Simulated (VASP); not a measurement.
Method: PBEsol GGA, VASP's PBE PAW potentials (set 64) (plane waves; VASP 6.6.1).

A VASP calculation is set up with these files.

KPOINTS:
```
Automatic
0
Gamma
 12 12 10
0 0 0
```

**POSCAR**
```
AlB2
1
    1.4621035590    -2.5324371467    -0.0000000000
    1.4621035590     2.5324371467    -0.0000000000
    0.0000000000     0.0000000000     3.1361428698
Al B
1 2
Direct
  0.0000000000   0.0000000000   0.0000000000
  0.3333330000   0.6666670000   0.5000000000
  0.6666670000   0.3333330000   0.5000000000
```

INCAR:
```
SYSTEM = AlB2
PREC = Accurate
ENCUT = 600
EDIFF = 1E-7
NELM = 100
ALGO = Normal
LREAL = .FALSE.
LASPH = .TRUE.
ISMEAR = 1
SIGMA = 0.1
GGA = PS
LWAVE = .FALSE.
LCHARG = .FALSE.
ISIF = 3
IBRION = 2
NSW = 40
EDIFFG = -0.01
PSTRESS = 200
```

POTCAR, in this order: Al B (PBE.64 set). Program: vasp_std.

What does the run give for the energy per atom (σ→0, without the PV term) and band gap (on the k-mesh)?

| Property | Value |
|---|---|
| energy per atom (σ→0) | -6.086 eV/atom |
| band gap (on the k-mesh) | none (metal, semimetal or under 0.01 eV) |

**OSZICAR**
```
...
DAV:   6    -0.184816106481E+02    0.14092E+01   -0.28637E+00  2048   0.104E+01    0.283E+00
DAV:   7    -0.182622804957E+02    0.21933E+00   -0.10182E+00  2408   0.618E+00    0.942E-01
DAV:   8    -0.182578959682E+02    0.43845E-02   -0.16249E-02  2104   0.139E+00    0.186E-01
DAV:   9    -0.182576215964E+02    0.27437E-03   -0.19179E-03  2368   0.278E-01    0.587E-02
DAV:  10    -0.182576102138E+02    0.11383E-04   -0.75059E-05  2368   0.706E-02    0.224E-02
DAV:  11    -0.182576100393E+02    0.17450E-06   -0.14380E-06  2520   0.127E-02    0.612E-03
DAV:  12    -0.182576099907E+02    0.48563E-07   -0.31934E-08  1944   0.140E-03
   1 F= -.15358518E+02 E0= -.15358603E+02  d E =-.153585E+02
```

The compound is AlB2 in the AlB2 type structure. It was relaxed first under an external pressure of 20 GPa. With PSTRESS set, F and E0 in the last line of OSZICAR include the PV term, which the energy in the table leaves out. The electron count is odd and the run is not spin-polarised, which forces a metal.
